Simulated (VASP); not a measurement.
# SnHgAs2 with PBE: from relaxation to properties, part 2 of 6

Wanted: the relaxed cell of SnHgAs2 and its properties. The cell is invented: it takes the structure of a Materials Project entry for CdSnAs2 (space group 166 there), with some of its atoms replaced by other elements, volume scaled by an estimate. It may not be a known or stable phase.

VASP 6.6.1; PBE; plane waves and PAW (Hg, Sn_d, As); invented cell.

Still holding for the runs below: The k-mesh is coarse for a metal.

So far. Step 2 (Rough relaxation of the start cell): It ends with a largest force of 0.024 eV/Å and a pressure of 0.03 GPa.

### Step 3. Full relaxation (PBE)

Properties are meant for the cell that this level of theory prefers, so cell and atoms are relaxed first (ISIF = 3) until forces and stress are small; EDIFFG sets the threshold.

INCAR

```
SYSTEM = SnHgAs2
PREC = Accurate
ENCUT = 400
EDIFF = 1E-06
NELM = 100
ISMEAR = 0
SIGMA = 0.05
LREAL = .FALSE.
ALGO = Normal
GGA = PE
NBANDS = 24
LORBIT = 11
LWAVE = .FALSE.
LCHARG = .FALSE.
KPAR = 2
IBRION = 2
NSW = 60
ISIF = 3
EDIFFG = -0.01
```

POSCAR

```
SnHgAs2
1.0
    2.0096356756      1.1602639974      6.8056949351
   -2.0096356756      1.1602639974      6.8056949351
    0.0000000000     -2.3205279948      6.8056949351
Hg Sn As
1 1 2
Direct
    0.5000000000      0.5000000000      0.5000000000
    0.0000000000      0.0000000000      0.0000000000
    0.2514664999      0.2514664999      0.2514664999
    0.7485335001      0.7485335001      0.7485335001
```

KPOINTS

```
Automatic mesh
0
Gamma
6 6 6
0 0 0
```

The projector-augmented-wave data sets are Hg, Sn_d and As (PBE family, release 64).

Started as:

```console
$ mpirun -np 2 vasp_std
```

What it wrote:

```text
[... set-up lines as in an earlier step ...]
 entering main loop
       N       E                     dE             d eps       ncg     rms          rms(c)
DAV:   1     0.262324989369E+03    0.26232E+03   -0.14459E+04  1576   0.143E+03
DAV:   2     0.102674382104E+02   -0.25206E+03   -0.24477E+03  1648   0.413E+02
DAV:   3    -0.128213760575E+02   -0.23089E+02   -0.22684E+02  1928   0.113E+02
DAV:   4    -0.134407825987E+02   -0.61941E+00   -0.61873E+00  1704   0.196E+01
DAV:   5    -0.134580463033E+02   -0.17264E-01   -0.17263E-01  2144   0.329E+00    0.526E+00
DAV:   6    -0.129934824517E+02    0.46456E+00   -0.12358E+00  1824   0.119E+01    0.503E+00
DAV:   7    -0.129962677433E+02   -0.27853E-02   -0.27463E-01  1728   0.306E+00    0.279E+00
DAV:   8    -0.129945737211E+02    0.16940E-02   -0.24321E-02  1832   0.148E+00    0.375E-01
DAV:   9    -0.129937635822E+02    0.81014E-03   -0.35638E-03  1896   0.652E-01    0.808E-02
DAV:  10    -0.129938714150E+02   -0.10783E-03   -0.87964E-04  1656   0.193E-01    0.369E-02
DAV:  11    -0.129938668471E+02    0.45679E-05   -0.69301E-05  1856   0.807E-02    0.241E-02
DAV:  12    -0.129938723330E+02   -0.54859E-05   -0.18463E-05  1664   0.252E-02    0.120E-02
DAV:  13    -0.129938727538E+02   -0.42082E-06   -0.99216E-07  1112   0.797E-03
   1 F= -.12993873E+02 E0= -.12993214E+02  d E =-.129939E+02
 curvature:   0.00 expect dE= 0.000E+00 dE for cont linesearch  0.000E+00
 trial: gam= 0.00000 g(F)=  0.769E-06 g(S)=  0.188E-03 ort = 0.000E+00 (trialstep = 0.100E+01)
 search vector abs. value=  0.189E-03
 bond charge predicted
       N       E                     dE             d eps       ncg     rms          rms(c)
DAV:   1    -0.129956085759E+02   -0.17362E-02   -0.38825E-02  1848   0.232E+00    0.270E-01
DAV:   2    -0.129942014891E+02    0.14071E-02   -0.34467E-03  1824   0.791E-01    0.107E-01
DAV:   3    -0.129939942260E+02    0.20726E-03   -0.43618E-04  1848   0.224E-01    0.778E-02
DAV:   4    -0.129939525181E+02    0.41708E-04   -0.10766E-04  2128   0.106E-01    0.903E-03
DAV:   5    -0.129939505227E+02    0.19955E-05   -0.16798E-05  1816   0.440E-02    0.801E-03
DAV:   6    -0.129939512922E+02   -0.76952E-06   -0.20339E-06  1248   0.121E-02
   2 F= -.12993951E+02 E0= -.12993300E+02  d E =-.785384E-04
 trial-energy change:   -0.000079  1 .order   -0.000079   -0.000189    0.000031
 step:   0.8594(harm=  0.8594)  dis= 0.00012  next Energy=   -12.993954 (dE=-0.813E-04)
 reached required accuracy - stopping structural energy minimisation
```

Elapsed: 77 s, on 2 MPI ranks of Intel Xeon Platinum 8375C at 2.90GHz (Ice Lake), shared host; peak memory 0.69 GiB; 2.5 min of CPU time.

From OUTCAR (step 3):

```text
  LATTYP: Found a trigonal (rhomboedric) cell.
 ALAT       =     7.1904333417
 COS(alpha) =     0.8437735050

The static configuration has the point symmetry D_3d.

 Found     32 irreducible k-points:

   k-points           NKPTS =     32   k-points in BZ     NKDIM =     32   number of bands    NBANDS=     24

   dimension x,y,z NGX =    48 NGY =   48 NGZ =   48
   dimension x,y,z NGXF=    96 NGYF=   96 NGZF=   96

   ENCUT  =  400.0 eV  29.40 Ry    5.42 a.u.  11.73 11.73 11.73*2*pi/ulx,y,z

   NELECT =      36.0000    total number of electrons

 E-fermi :   4.9558

 k-point     1 :       0.0000    0.0000    0.0000
  band No.  band energies     occupation
    ...
     13      -1.4959      2.00000
     14       3.5217      2.00000
     15       4.2968      2.00000
     16       4.5211      2.00000
     17       4.5211      2.00000
     18       5.3739      0.00000
     19       5.3739      0.00000
     20       7.0153      0.00000
     21       7.9774      0.00000
     22       7.9774      0.00000
    ...

 k-point     2 :       0.1667    0.0000    0.0000
  band No.  band energies     occupation
    ...
     14       1.7537      2.00000
     15       3.1004      2.00000
     16       4.1318      2.00000
     17       4.2732      2.00000
     18       4.8511      1.99696
     19       6.3285      0.00000
     20       6.4925      0.00000
     21       8.8639      0.00000
     22       8.9302      0.00000
     23       9.6988      0.00000
    ...

  Total        0.0360639      0.0360639     -0.0033552      0.0000000     -0.0000000      0.0000000
  in kB        0.6082567      0.6082570     -0.0565889      0.0000000     -0.0000000      0.0000000
  external PRESSURE =       0.3866416 kB  Pullay stress =       0.0000000 kB

  energy-cutoff  :      400.00
  volume of cell :       94.99
      direct lattice vectors                 reciprocal lattice vectors
     2.008671465  1.159707310  6.796535556     0.248920746  0.143714423  0.049044595
    -2.008671465  1.159707310  6.796535556    -0.248920746  0.143714423  0.049044595
     0.000000000 -2.319414619  6.796535556     0.000000000 -0.287428846  0.049044595

 POSITION                                       TOTAL-FORCE (eV/Angst)
 -----------------------------------------------------------------------------------
      0.00000      0.00000     10.19480         0.000000     -0.000000     -0.000000
      0.00000      2.31941     13.59307        -0.000000     -0.000000     -0.000000
      0.00000      0.00000      5.12744         0.000000      0.000000     -0.003152
      0.00000      0.00000     15.26217         0.000000     -0.000000      0.003152
 -----------------------------------------------------------------------------------
    total drift:                                0.000000     -0.000000     -0.000000

  FREE ENERGIE OF THE ION-ELECTRON SYSTEM (eV)
  ---------------------------------------------------
  free  energy   TOTEN  =       -12.9939512922 eV

  energy  without entropy=      -12.9926490524  energy(sigma->0) =      -12.99330017

 total charge
# of ion       s       p       d       tot
------------------------------------------
    1        0.801   0.325   9.317  10.443
    2        1.190   0.985  10.008  12.183
    3        1.284   1.371   0.030   2.685
    4        1.284   1.371   0.030   2.685
--------------------------------------------------
tot          4.559   4.051  19.385  27.995

[... 2 parts as in an earlier step ...]

[... 7 further parts left out ...]
```

CONTCAR:

```
SnHgAs2
   1.00000000000000
     2.0086714649049791    1.1597073096651274    6.7965355561388350
    -2.0086714649049791    1.1597073096651274    6.7965355561388350
     0.0000000000000000   -2.3194146193302547    6.7965355561388350
  Hg              Sn              As
     1     1     2
Direct
     0.5000000000000000    0.5000000000000000    0.5000000000000000
     1.0000000000000000    1.0000000000000000    0.0000000000000000
     0.2514731689835212    0.2514731689835212    0.2514731689835212
     0.7485268310164788    0.7485268310164788    0.7485268310164788
```

Relaxation path:

```csv
step,energy less that of the first step (eV),largest force (eV/Å),pressure (GPa),volume (Å³)
1,0.0000,0.0028,-0.11,95.21
2,-0.0001,0.0032,0.04,94.99
```

```
conventional cell, symmetrised  before   after  change
                         a (Å)   4.019   4.017  -0.0 %
                         b (Å)   4.019   4.017  -0.0 %
                         c (Å)  20.417  20.390  -0.1 %
              volume (Å³/atom)   23.80   23.75  -0.2 %
```

The relaxed structure:

```
Hg Sn As
1.0
     2.00867    1.15971    6.79654
    -2.00867    1.15971    6.79654
     0.00000   -2.31941    6.79654
Hg Sn As
1 1 2
Direct
  0.50000 0.50000 0.50000
  0.00000 0.00000 0.00000
  0.25147 0.25147 0.25147
  0.74853 0.74853 0.74853
```

Numbers from this step:

| Item | Value |
| --- | --- |
| irreducible k-points | 32 |
| free energy (TOTEN) | -12.99 eV |
| energy at zero smearing | -12.99 eV |
| Fermi energy | 4.956 eV |
| pressure | 0.03866 GPa |
| SCF cycles over all ionic steps | 19 |

It ends with a largest force of 0.003 eV/Å and a pressure of 0.04 GPa.

### Step 4. Single point with fields (PBE)

The relaxed cell gets a fresh self-consistent run, on a basis set for its own volume, to fix the density and to check the remaining stress.

Changes to INCAR since step 3:

```diff
@@ -13,7 +13,5 @@
 LWAVE = .FALSE.
-LCHARG = .FALSE.
-KPAR = 2
-IBRION = 2
-NSW = 60
-ISIF = 3
-EDIFFG = -0.01
+LCHARG = .TRUE.
+ISIF = 2
+LELF = .TRUE.
+LVHAR = .TRUE.
```

POSCAR

```
SnHgAs2
1.0
    2.0086714649      1.1597073097      6.7965355561
   -2.0086714649      1.1597073097      6.7965355561
    0.0000000000     -2.3194146193      6.7965355561
Hg Sn As
1 1 2
Direct
    0.5000000000      0.5000000000      0.5000000000
    0.0000000000      0.0000000000      0.0000000000
    0.2514731690      0.2514731690      0.2514731690
    0.7485268310      0.7485268310      0.7485268310
```

KPOINTS is that of step 3.

Started as:

```console
$ mpirun -np 2 vasp_std
```

What it wrote:

```text
[banner, memory and clock lines left out]
running    2 mpi-ranks, on    1 nodes
 distrk:  each k-point on    2 cores,    1 groups
 distr:  one band on    1 cores,    2 groups

 POSCAR found type information on POSCAR HgSnAs
 POSCAR found :  3 types and       4 ions
 LDA part: xc-table for (Slater+PW92), standard interpolation
 POSCAR, INCAR and KPOINTS ok, starting setup
 FFT: planning ... GRIDC
 FFT: planning ... GRID_SOFT
 FFT: planning ... GRID
 WAVECAR not read
 entering main loop
       N       E                     dE             d eps       ncg     rms          rms(c)
DAV:   1     0.264859169158E+03    0.26486E+03   -0.14518E+04  1544   0.143E+03
DAV:   2     0.938460273229E+01   -0.25547E+03   -0.24744E+03  1616   0.407E+02
DAV:   3    -0.128993071282E+02   -0.22284E+02   -0.21994E+02  1960   0.112E+02
DAV:   4    -0.134441965477E+02   -0.54489E+00   -0.54411E+00  1712   0.186E+01
DAV:   5    -0.134601406810E+02   -0.15944E-01   -0.15943E-01  2160   0.313E+00    0.529E+00
DAV:   6    -0.129935873955E+02    0.46655E+00   -0.12444E+00  1856   0.120E+01    0.506E+00
DAV:   7    -0.129962828238E+02   -0.26954E-02   -0.27375E-01  1736   0.306E+00    0.281E+00
DAV:   8    -0.129945471186E+02    0.17357E-02   -0.24422E-02  1872   0.148E+00    0.373E-01
DAV:   9    -0.129937421861E+02    0.80493E-03   -0.35425E-03  1864   0.650E-01    0.815E-02
DAV:  10    -0.129938490111E+02   -0.10682E-03   -0.88197E-04  1640   0.193E-01    0.369E-02
DAV:  11    -0.129938444060E+02    0.46051E-05   -0.69085E-05  1856   0.807E-02    0.241E-02
DAV:  12    -0.129938498473E+02   -0.54414E-05   -0.18510E-05  1632   0.252E-02    0.122E-02
DAV:  13    -0.129938502739E+02   -0.42653E-06   -0.10108E-06  1176   0.797E-03
   1 F= -.12993850E+02 E0= -.12993199E+02  d E =-.130272E-02
```

Run time: 59 s. Hardware: 2 MPI ranks; peak memory 0.46 GiB; 1.9 min of CPU time.

OUTCAR, selected parts (step 4):

```text
  LATTYP: Found a trigonal (rhomboedric) cell.
 ALAT       =     7.1814049923
 COS(alpha) =     0.8435307012

The static configuration has the point symmetry D_3d.

 Found     32 irreducible k-points:

   ENCUT  =  400.0 eV  29.40 Ry    5.42 a.u.  11.71 11.71 11.71*2*pi/ulx,y,z

   NELECT =      36.0000    total number of electrons

 E-fermi :   4.9557

 k-point     1 :       0.0000    0.0000    0.0000
  band No.  band energies     occupation
    ...
     13      -1.4957      2.00000
     14       3.5216      2.00000
     15       4.2966      2.00000
     16       4.5209      2.00000
     17       4.5209      2.00000
     18       5.3737      0.00000
     19       5.3737      0.00000
     20       7.0152      0.00000
     21       7.9773      0.00000
     22       7.9773      0.00000
    ...

 k-point     2 :       0.1667   -0.0000   -0.0000
  band No.  band energies     occupation
    ...
     14       1.7536      2.00000
     15       3.1002      2.00000
     16       4.1317      2.00000
     17       4.2730      2.00000
     18       4.8509      1.99697
     19       6.3284      0.00000
     20       6.4923      0.00000
     21       8.8637      0.00000
     22       8.9301      0.00000
     23       9.6988      0.00000
    ...

  Total        0.0371175      0.0371175     -0.0021227      0.0000000     -0.0000000      0.0000000
  in kB        0.6260264      0.6260267     -0.0358023      0.0000000     -0.0000000      0.0000000
  external PRESSURE =       0.4054170 kB  Pullay stress =       0.0000000 kB

 POSITION                                       TOTAL-FORCE (eV/Angst)
 -----------------------------------------------------------------------------------
      0.00000      0.00000     10.19480        -0.000000      0.000000      0.000000
      0.00000      0.00000      0.00000         0.000000      0.000000      0.000000
      0.00000      0.00000      5.12744         0.000000     -0.000000     -0.003206
      0.00000      0.00000     15.26217         0.000000      0.000000      0.003206
 -----------------------------------------------------------------------------------
    total drift:                                0.000000      0.000000     -0.000000

  FREE ENERGIE OF THE ION-ELECTRON SYSTEM (eV)
  ---------------------------------------------------
  free  energy   TOTEN  =       -12.9938502739 eV

  energy  without entropy=      -12.9925475532  energy(sigma->0) =      -12.99319891

[... 5 parts as in an earlier step ...]

[... 7 further parts left out ...]
```

This step gave:

* SCF cycles: 13
* pressure: 0.04054 GPa

Valence electrons inside each PAW sphere by angular momentum. Sphere charges, by row:

| atom | s (e) | p (e) | d (e) | tot (e) |
| --- | --- | --- | --- | --- |
| Hg1 | 0.801 | 0.325 | 9.317 | 10.44 |
| Sn2 | 1.19 | 0.985 | 10.01 | 12.18 |
| As3 | 1.284 | 1.371 | 0.03 | 2.685 |
| As4 | 1.284 | 1.371 | 0.03 | 2.685 |

Electrostatic potential energy in the ac plane of the conventional cell at fractional y = 0.000, with atoms of Hg and Sn and As within 0.2 Å of it. With pseudopotentials it is smooth inside the atoms' cores, unlike the true potential.

Ten even steps from '_' (-47 eV) to '@' (4 eV), each cell a mean:
```
____::**%%@@@@@@@@@@%%==..__
%%%%@@@@@@@@@@@@@@@@@@@@@@%%
@@@@@@@@@@@@@@@@@@@@@@@@@@@@
@@@@@@@@@@@@%%%%%%@@@@@@@@@@
%%%%@@@@@@@@@@@@@@@@@@@@@@%%
--..--##@@@@@@@@@@@@%%++::::
--::==##@@@@@@@@@@@@%%**--::
@@@@@@@@@@%%%%%%%%@@@@@@@@@@
@@@@@@@@@@@@%%%%%%@@@@@@@@@@
@@@@@@@@@@@@%%%%@@@@@@@@@@@@
%%%%@@@@@@@@@@@@@@@@@@@@%%%%
==++**##%%@@@@@@@@@@%%**++==
++++**##@@@@@@@@@@@@%%##**++
@@@@@@@@@@@@@@@@@@@@@@@@@@@@
@@@@@@@@@@@@%%%%@@@@@@@@@@@@
@@@@@@@@@@%%%%%%%%@@@@@@@@@@
##%%@@@@@@@@%%%%%%@@@@@@%%%%
--..::##@@@@@@@@@@@@%%++..::
--::==%%@@@@@@@@@@@@%%**--::
@@@@@@@@@@@@%%%%@@@@@@@@@@@@
@@@@@@@@@@@@%%%%@@@@@@@@@@@@
@@@@@@@@@@@@@@%%@@@@@@@@@@@@
####%%@@@@@@@@@@@@@@@@@@%%##
____..++%%@@@@@@@@@@%%--____
```
Columns run along a (4.0 Å; values clipped at the 3rd and 97th percentile), rows up along c (20.4 Å), edges of the conventional cell, whose origin can differ from the input's. Atoms in or near the plane, at fractional coordinates: Hg at (0.00, 0.50), Sn at (0.00, 0.00), As at (0.00, 0.25), As at (0.00, 0.75).

ELF in the ac plane of the conventional cell at fractional y = 0.000, with atoms of Hg and Sn and As within 0.2 Å of it. It is the smooth field of the valence electrons, not physical close to the nuclei.

Values, 24 rows by 14 columns, each cell a mean:
```
0.23 0.25 0.36 0.39 0.36 0.33 0.28 0.27 0.30 0.35 0.36 0.39 0.31 0.22
0.26 0.26 0.28 0.34 0.45 0.54 0.60 0.61 0.58 0.51 0.40 0.31 0.27 0.26
0.04 0.06 0.10 0.19 0.31 0.41 0.48 0.49 0.46 0.38 0.26 0.14 0.08 0.05
0.07 0.07 0.09 0.14 0.21 0.25 0.28 0.29 0.27 0.24 0.18 0.12 0.08 0.07
0.61 0.57 0.47 0.34 0.25 0.24 0.26 0.27 0.25 0.24 0.28 0.39 0.51 0.59
0.70 0.77 0.81 0.75 0.54 0.29 0.16 0.13 0.19 0.38 0.65 0.80 0.81 0.74
0.70 0.76 0.80 0.75 0.58 0.36 0.23 0.20 0.27 0.44 0.67 0.78 0.79 0.73
0.48 0.46 0.43 0.39 0.35 0.32 0.31 0.31 0.31 0.33 0.37 0.41 0.45 0.47
0.05 0.07 0.11 0.20 0.32 0.39 0.43 0.44 0.42 0.37 0.27 0.15 0.09 0.06
0.06 0.07 0.11 0.22 0.41 0.57 0.67 0.69 0.64 0.52 0.33 0.17 0.09 0.07
0.28 0.28 0.26 0.25 0.31 0.43 0.53 0.55 0.50 0.38 0.27 0.25 0.27 0.28
0.14 0.12 0.26 0.36 0.27 0.20 0.16 0.15 0.17 0.22 0.32 0.34 0.20 0.09
0.16 0.19 0.30 0.34 0.26 0.22 0.21 0.21 0.21 0.23 0.30 0.34 0.25 0.16
0.24 0.23 0.21 0.24 0.35 0.49 0.60 0.62 0.56 0.44 0.29 0.22 0.22 0.24
0.04 0.06 0.10 0.22 0.40 0.55 0.64 0.66 0.61 0.50 0.32 0.16 0.08 0.05
0.09 0.10 0.13 0.21 0.30 0.36 0.38 0.39 0.37 0.34 0.27 0.17 0.11 0.09
0.60 0.58 0.54 0.47 0.39 0.33 0.30 0.30 0.31 0.35 0.43 0.51 0.56 0.59
0.65 0.74 0.81 0.78 0.60 0.36 0.20 0.16 0.25 0.46 0.70 0.80 0.79 0.70
0.76 0.79 0.80 0.70 0.48 0.27 0.17 0.15 0.19 0.34 0.58 0.76 0.81 0.78
0.47 0.43 0.35 0.26 0.23 0.25 0.28 0.29 0.27 0.24 0.23 0.29 0.38 0.46
0.04 0.05 0.08 0.14 0.21 0.26 0.29 0.30 0.28 0.24 0.18 0.11 0.06 0.05
0.07 0.08 0.12 0.21 0.35 0.47 0.54 0.56 0.52 0.43 0.29 0.17 0.10 0.07
0.31 0.31 0.32 0.36 0.44 0.51 0.55 0.56 0.54 0.49 0.40 0.33 0.32 0.31
0.23 0.20 0.33 0.39 0.34 0.30 0.23 0.21 0.25 0.32 0.36 0.39 0.27 0.17
```
Columns run along a (4.0 Å), rows up along c (20.4 Å), edges of the conventional cell, whose origin can differ from the input's. Atoms in or near the plane, at fractional coordinates: Hg at (0.00, 0.50), Sn at (0.00, 0.00), As at (0.00, 0.25), As at (0.00, 0.75).

Valence density in the ac plane of the conventional cell at fractional y = 0.000, with atoms of Hg and Sn and As within 0.2 Å of it. It is the smooth field of the valence electrons, not physical close to the nuclei.

Values in units of 1e0 e/Å³, 24 rows by 14 columns, each cell a mean:
```
5.5 3.8 1.6 0.5 0.2 0.2 0.1 0.1 0.1 0.2 0.3 0.8 2.4 4.7
0.2 0.2 0.2 0.2 0.2 0.2 0.2 0.2 0.2 0.2 0.2 0.2 0.2 0.2
0.0 0.0 0.1 0.1 0.1 0.2 0.3 0.3 0.2 0.2 0.1 0.1 0.1 0.0
0.0 0.0 0.1 0.1 0.1 0.2 0.3 0.3 0.3 0.2 0.1 0.1 0.1 0.0
0.3 0.2 0.2 0.2 0.2 0.2 0.2 0.2 0.2 0.2 0.2 0.2 0.2 0.3
0.2 0.4 0.5 0.4 0.2 0.1 0.1 0.1 0.1 0.2 0.3 0.5 0.5 0.3
0.3 0.4 0.5 0.4 0.2 0.1 0.1 0.1 0.1 0.2 0.3 0.5 0.5 0.4
0.2 0.2 0.2 0.2 0.2 0.2 0.2 0.2 0.2 0.2 0.2 0.2 0.2 0.2
0.0 0.0 0.1 0.1 0.1 0.2 0.3 0.3 0.3 0.2 0.1 0.1 0.1 0.0
0.0 0.1 0.1 0.1 0.2 0.2 0.3 0.3 0.3 0.2 0.1 0.1 0.1 0.0
0.5 0.4 0.3 0.2 0.2 0.2 0.2 0.2 0.2 0.2 0.2 0.2 0.3 0.5
4.1 3.2 1.9 0.8 0.3 0.1 0.1 0.1 0.1 0.2 0.4 1.2 2.4 3.6
3.2 2.5 1.5 0.6 0.2 0.1 0.1 0.1 0.1 0.2 0.3 1.0 1.9 2.9
0.3 0.2 0.2 0.2 0.2 0.2 0.2 0.2 0.2 0.2 0.2 0.2 0.2 0.2
0.0 0.0 0.1 0.1 0.2 0.2 0.3 0.3 0.3 0.2 0.1 0.1 0.1 0.0
0.1 0.1 0.1 0.1 0.2 0.2 0.3 0.3 0.3 0.2 0.1 0.1 0.1 0.1
0.3 0.3 0.2 0.2 0.2 0.2 0.2 0.2 0.2 0.2 0.2 0.2 0.3 0.3
0.1 0.4 0.5 0.4 0.2 0.1 0.1 0.1 0.1 0.2 0.3 0.5 0.5 0.3
0.4 0.5 0.5 0.4 0.2 0.1 0.1 0.1 0.1 0.2 0.3 0.4 0.5 0.4
0.2 0.2 0.1 0.1 0.2 0.2 0.3 0.3 0.2 0.2 0.1 0.1 0.2 0.2
0.0 0.0 0.1 0.1 0.1 0.2 0.3 0.3 0.3 0.2 0.1 0.1 0.0 0.0
0.0 0.1 0.1 0.1 0.1 0.2 0.3 0.3 0.2 0.2 0.1 0.1 0.1 0.0
0.4 0.3 0.2 0.2 0.2 0.2 0.2 0.2 0.2 0.2 0.2 0.2 0.3 0.3
7.7 5.3 2.2 0.6 0.2 0.1 0.1 0.1 0.1 0.2 0.3 1.0 3.3 6.5
```
Columns run along a (4.0 Å), rows up along c (20.4 Å), edges of the conventional cell, whose origin can differ from the input's. Atoms in or near the plane, at fractional coordinates: Hg at (0.00, 0.50), Sn at (0.00, 0.00), As at (0.00, 0.25), As at (0.00, 0.75).

In this run the pressure is 0.04 GPa, small enough to go on.

(Part 2 of 6 ends here.)

[Lines on the potential files, build, host, timing and source positions are cut from VASP's logs without a mark.]

[Logs are printed without paths, hosts, clocks, repeated set-up lines and the standing remarks that a program may print on its own settings, such as how far it seeks lower states.]

[Hosts, paths, dates, database ids (printed as entryN), source tags and the programs' standing remarks are cut or masked in the printed files.]

[A measured line is paired with the nearest computed mode of its activity, which favours agreement.]

[In band tables of VASP the shares of atoms and orbitals are scaled to a sum of 1 inside the atoms' spheres.]
